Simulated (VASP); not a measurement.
**Si: relaxation of cell and atoms with PBE**

The system is Si.

```
Si
1.0
     2.53117    0.00000    0.00000
     0.00000    2.53117    0.00000
     0.00000    0.00000    2.53117
Si
1
Direct
  0.00000 0.00000 0.00000
```

| Property | Result |
| --- | --- |
| Program | VASP 6.6.1 |
| Task | relaxation of cell and atoms |
| Functional | PBE |
| Potentials or basis | VASP PAW PBE potentials, release 64 (Si) |
| Cutoff | 600 eV |
| k mesh | 12 × 12 × 12 |
| Occupations | fermi-dirac, width 0.1 eV |
| Spin | no spin polarisation |
| Dipole correction | no |
| Further INCAR settings | ALGO = Normal; EDIFF = 1e-06; IBRION = 2; EDIFFG = -0.01; NSW = 80; ISIF = 3 |

The relaxed volume is 16.18 Å³/atom, the relaxed cell is a = 2.529 Å, b = 2.529 Å, c = 2.529 Å, α = 90.00°, β = 90.00°, γ = 90.00° and the space group after relaxing (to 0.05 Å) is Pm-3m (No. 221). The energy gained by relaxing is 0.0 meV/atom and the ionic steps are 2. The pressure after relaxing is 0.1 GPa. The band gap on the k mesh is zero (band 2 reaches 15.72 eV, above the bottom of band 3 at 5.40 eV).

Final structure:
```
CELL_PARAMETERS angstrom
2.52907 0.00000 0.00000
0.00000 2.52907 0.00000
0.00000 0.00000 2.52907
ATOMIC_POSITIONS crystal
Si 0.00000 0.00000 0.00000
```

Levels at points of the mesh, in eV from the Fermi level:
| k point | band 1 | band 2 | band 3 | band 4 | band 5 |
| --- | --- | --- | --- | --- | --- |
| (0.00, 0.00, 0.00) | -13.18 | 7.47 | 7.47 | 7.71 | 7.71 |
| (0.50, 0.00, 0.00) | -8.58 | -6.51 | 10.09 | 11.09 | 11.09 |
| (0.50, 0.50, 0.00) | -3.46 | -2.86 | -2.86 | 1.52 | 14.36 |
| (0.50, 0.50, 0.50) | 0.57 | 0.57 | 0.57 | 3.58 | 5.16 |

It took 5.1 s on 1 thread of Intel(R) Xeon(R) Platinum 8488C (Sapphire Rapids) (shared host), peak memory 0.12 GiB.
